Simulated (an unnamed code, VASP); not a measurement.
# InSe (In2Se2 monolayer): VASP beside the unnamed code, part 2 of 2

One calculation is typed for both programs; each brings its own data sets. How far apart do they land? Of the first pair: The structure shown is the start of the unnamed-code relaxation below; VASP solves that cell, so the two are compared at the walk's first step.

VASP 6.6.1 and the unnamed code.

So far: Set-up; the unnamed code: relaxation, PBE with D3(BJ); VASP: single point, PBE with D3(BJ), start cell, pair 1.

### Step 3. VASP: single point, PBE with D3(BJ), start cell, pair 1 (continued)

Level of this step: PBE with D3(BJ); plane waves and PAW (Se, In_d) (VASP).

Numbers of over 12 decimals in the logs are rounded to 6 here.

From OUTCAR (step 3):

```text
ion  position               nearest neighbor table
   1  0.333  0.667  0.264-   3 2.65   3 2.65   3 2.65
   2  0.333  0.667  0.415-   4 2.65   4 2.65   4 2.65
   3  0.000  0.000  0.298-   1 2.65   1 2.65   1 2.65   4 2.84
   4  0.000  0.000  0.381-   2 2.65   2 2.65   2 2.65   3 2.84

  LATTYP: Found a hexagonal cell.
 ALAT       =     4.1340000000
 C/A-ratio  =     8.2452392356

 Subroutine GETGRP returns: Found 12 space group operations
 (whereof  6 operations were pure point group operations)

The static configuration has the point symmetry C_3v.
 The point group associated with its full space group is D_3h.

 Found     19 irreducible k-points:

   k-points           NKPTS =     19   k-points in BZ     NKDIM =     19   number of bands    NBANDS=     25

   dimension x,y,z NGX =    28 NGY =   28 NGZ =  224
   dimension x,y,z NGXF=    56 NGYF=   56 NGZF=  448

   ENCUT  =  400.0 eV  29.40 Ry    5.42 a.u.   6.74  6.74 55.59*2*pi/ulx,y,z

   NELECT =      38.0000    total number of electrons

 k-points in reciprocal lattice and weights: Automatic mesh
   0.00000000  0.00000000  0.00000000       0.007
   0.08333333  0.00000000  0.00000000       0.042
   0.16666667  0.00000000  0.00000000       0.042
   0.25000000  0.00000000  0.00000000       0.042
   0.33333333  0.00000000  0.00000000       0.042
   0.41666667  0.00000000  0.00000000       0.042
   0.50000000  0.00000000  0.00000000       0.021
   0.08333333  0.08333333  0.00000000       0.042
   0.16666667  0.08333333  0.00000000       0.083
[...]
0.33333333  0.25000000  0.00000000       0.083
   0.33333333  0.33333333  0.00000000       0.014

 dipolmoment           0.000000      0.000000      0.000001 electrons x Angstroem

 average (electrostatic) potential at core
       1 -61.2110       2 -61.2111       3-104.2953       4-104.2953

 E-fermi :  -2.9661

 k-point     1 :       0.0000    0.0000    0.0000
  band No.  band energies     occupation
    ...
     15      -4.5834      2.00000
     16      -4.5834      2.00000
     17      -4.4995      2.00000
     18      -4.4995      2.00000
     19      -3.6328      2.00000
     20      -2.5795      0.00088
     21      -1.3137      0.00000
     22       0.9622      0.00000
     23       0.9622      0.00000
     24       1.7559      0.00000
    ...

 k-point     2 :       0.0833    0.0000    0.0000
  band No.  band energies     occupation
    ...
     15      -4.9764      2.00000
     16      -4.8564      2.00000
     17      -4.6668      2.00000
     18      -4.5731      2.00000
     19      -3.5436      1.99998
     20      -2.1791      0.00000
     21      -0.9892      0.00000
     22       0.6312      0.00000
     23       1.0618      0.00000
     24       1.7162      0.00000
    ...

 k-point     3 :       0.1667    0.0000    0.0000
  band No.  band energies     occupation
    ...
     15      -5.6596      2.00000
     16      -5.3168      2.00000
     17      -4.8788      2.00000
     18      -4.7617      2.00000
     19      -3.5066      1.99996
     20      -1.5554      0.00000
     21      -0.6151      0.00000
     22       0.3867      0.00000
     23       1.2871      0.00000
     24       1.3651      0.00000
    ...

 Edisp (eV)   -0.85064

  Total      -0.22545    -0.22545     0.64329     0.00000     0.00000     0.00000
  in kB      -0.71602    -0.71602     2.04303     0.00000     0.00000     0.00000
  external pressure =        0.20 kB  Pullay stress =        0.00 kB

  energy-cutoff  :      400.00
  volume of cell :      504.48
      direct lattice vectors                 reciprocal lattice vectors
     4.134000000  0.000000000  0.000000000     0.241896468  0.139658992  0.000000000
    -2.067000000  3.580149000  0.000000000     0.000000000  0.279317984  0.000000000
     0.000000000  0.000000000 34.085819000     0.000000000  0.000000000  0.029337714

 POSITION                                       TOTAL-FORCE (eV/Angst)
 -----------------------------------------------------------------------------------
     -0.00000      2.38677      9.00000         0.000000      0.000000     -0.491831
     -0.00000      2.38677     14.14291        -0.000000      0.000000      0.491831
      0.00000      0.00000     10.15145         0.000000     -0.000000      0.647346
      0.00000      0.00000     12.99146        -0.000000     -0.000000     -0.647346
 -----------------------------------------------------------------------------------
    total drift:                                0.000001     -0.000001     -0.000760

  FREE ENERGIE OF THE ION-ELECTRON SYSTEM (eV)
  ---------------------------------------------------
  free  energy   TOTEN  =       -15.0046286138 eV

  energy  without entropy=      -15.0046222229  energy(sigma->0) =      -15.00462542

 vacuum level on the upper side and lower side of the slab         2.167         2.167

 total charge
# of ion       s       p       d       tot
------------------------------------------
    1        1.466   2.348   0.020   3.834
    2        1.466   2.348   0.020   3.834
    3        0.861   0.646   9.883  11.390
    4        0.861   0.646   9.883  11.390
--------------------------------------------------
tot          4.655   5.986  19.807  30.448

[... 3 further parts left out ...]
```

### Step 4. Side by side

Known differences besides the potentials themselves: the unnamed code cuts the interaction across the vacuum, VASP repeats the sheet with a dipole correction (LDIPOL); the data sets hold 58 valence electrons in the unnamed code (on its default PAW (the set named soft_2) files) and 38 in VASP; the cutoff is 420 eV in the unnamed code and 400 eV in VASP. Total energies have different zeros and are not compared.

Forces (eV/Å; atoms numbered as in POSCAR):

```
atom       unnamed x, y, z          VASP x, y, z
 Se1  0.000, 0.000, -0.476  0.000, 0.000, -0.492
 Se2   0.000, 0.000, 0.476   0.000, 0.000, 0.492
 In3   0.000, 0.000, 0.633   0.000, 0.000, 0.647
 In4  0.000, 0.000, -0.633  0.000, 0.000, -0.647
```

The forces differ by 8.7 meV/Å r.m.s., which is 2.6 % of the r.m.s. force of 0.332 eV/Å (both taken over all components). Where the cell holds vacuum, a pressure given here is an average over it and none of the material.

### Step 5. The unnamed code: relaxation, PBE with D3(BJ)

This run makes the geometry at which the two programs are then compared.

The structure compared here is the end of the unnamed-code relaxation.

This is the run of step 2 again, met here at its other cell.

### Step 6. VASP: single point, PBE with D3(BJ), relaxed cell, pair 2

The same cell, functional, mesh and smearing now go to VASP, with its own data sets.

File INCAR:

```
SYSTEM = InSe
PREC = Accurate
ENCUT = 400
EDIFF = 1E-06
NELM = 120
ISMEAR = -1
SIGMA = 0.05
LREAL = .FALSE.
ALGO = Normal
GGA = PE
IVDW = 12
NBANDS = 25
LORBIT = 11
LWAVE = .FALSE.
LCHARG = .FALSE.
ISIF = 2
LDIPOL = .TRUE.
IDIPOL = 3
DIPOL = 0.5 0.5 0.339
LVHAR = .TRUE.
LASPH = .TRUE.
GGA_COMPAT = .FALSE.
EFERMI = MIDGAP
NELMDL = -8
```

File POSCAR:

```
InSe
1.0
    4.0267998494      0.0000000000      0.0000000000
   -2.0133999247      3.4873109655      0.0000000000
    0.0000000000      0.0000000000     34.0858189276
Se In
2 2
Direct
    0.3333333333      0.6666666667      0.2604866983
    0.3333333333      0.6666666667      0.4184733558
    0.0000000000      0.0000000000      0.2984873592
    0.0000000000      0.0000000000      0.3804726949
```

File KPOINTS:

```
Automatic mesh
0
Gamma
12 12 1
0 0 0
```

Potentials, in the order of the species: Se and In_d (PBE family, release 64).

On the command line:

```bash
> mpirun -np 1 vasp_std
```

Output:

```text
[... set-up lines as in an earlier step ...]
 entering main loop
       N       E                     dE             d eps       ncg     rms          rms(c)
DAV:   1     0.276827748178E+03    0.27683E+03   -0.13374E+04  1118   0.954E+02
DAV:   2     0.162766480936E+02   -0.26055E+03   -0.25721E+03  1131   0.274E+02
DAV:   3    -0.137256426538E+02   -0.30002E+02   -0.29831E+02  1266   0.116E+02
DAV:   4    -0.146411767365E+02   -0.91553E+00   -0.91411E+00  1150   0.258E+01
[...]
DAV:  23    -0.142034251949E+02   -0.15992E-05   -0.43180E-08   813   0.109E-03    0.225E-04
DAV:  24    -0.142034267916E+02   -0.15967E-05   -0.38502E-08   698   0.100E-03    0.181E-04
DAV:  25    -0.142034273423E+02   -0.55063E-06   -0.74145E-09   708   0.546E-04
   1 F= -.15089396E+02 E0= -.15089396E+02  d E =-.114109E-07
```

OUTCAR, selected parts (step 6):

```text
 Edisp (eV)   -0.88597

  Total      -0.00320    -0.00320    -0.00288     0.00000     0.00000     0.00000
  in kB      -0.01071    -0.01071    -0.00964     0.00000     0.00000     0.00000
  external pressure =       -0.01 kB  Pullay stress =        0.00 kB

 POSITION                                       TOTAL-FORCE (eV/Angst)
 -----------------------------------------------------------------------------------
     -0.00000      2.32487      8.87890         0.000000     -0.000000     -0.015333
     -0.00000      2.32487     14.26401         0.000000     -0.000000      0.015333
      0.00000      0.00000     10.17419        -0.000000      0.000000      0.015318
      0.00000      0.00000     12.96872        -0.000000      0.000000     -0.015318
 -----------------------------------------------------------------------------------
    total drift:                                0.000001     -0.000000     -0.000060

  FREE ENERGIE OF THE ION-ELECTRON SYSTEM (eV)
  ---------------------------------------------------
  free  energy   TOTEN  =       -15.0893962369 eV

  energy  without entropy=      -15.0893962255  energy(sigma->0) =      -15.08939623

[... 1 part as in an earlier step ...]

[... 2 further parts left out ...]
[key lines of the parts left out:]
E-fermi :  -2.8264
```

### Step 7. Comparison

What differs besides the data sets and the points named for the pairs above, as far as they apply: the data sets hold 58 valence electrons in the unnamed code (on its default PAW (the set named soft_2) files) and 38 in VASP. Total energies have different zeros and are not compared.

Compared:

```
              quantity  unnamed  VASP  difference
gap on the k mesh (eV)   1.629  1.617      +0.011
```

The largest component of a force difference here is 15 meV/Å. A gap on the mesh is an upper bound, since the band edges may lie between its points. Where the cell holds vacuum, a pressure given here is an average over it and none of the material.

### Step 8. What came out

```yaml
r_m_s_force_difference_single_point_pbe_with_d3_bj_start_cell_pair_1: 2.6 % of the r.m.s. force
difference_in_gap_on_the_k_mesh_single_point_pbe_with_d3_bj_relaxed_cell_pair_2: 0.011 eV
r_m_s_force_difference_single_point_pbe_with_d3_bj_relaxed_cell_pair_2: 8.6 meV/Å
```

The r.m.s. force difference is 2.6 % of the r.m.s. force (single point, PBE with D3(BJ), start cell, pair 1), within the 3 % picked in this series as the mark of a large difference. The data sets hold unlike numbers of valence electrons (58 in the unnamed code and 38 in VASP), so part of the differences may come from the potentials. How closely two codes agree says nothing of how well the functional describes the real material.

[Lines on the potential files, build, host, timing and source positions are cut from VASP's logs without a mark.]

[Logs are printed without paths, hosts, clocks, repeated set-up lines and the standing remarks that a program may print on its own settings, such as how far it seeks lower states.]

[Hosts, paths, dates, database ids (printed as entryN), source tags and the programs' standing remarks are cut or masked in the printed files.]

[VASP runs that did not converge can be left out without a line of their own.]
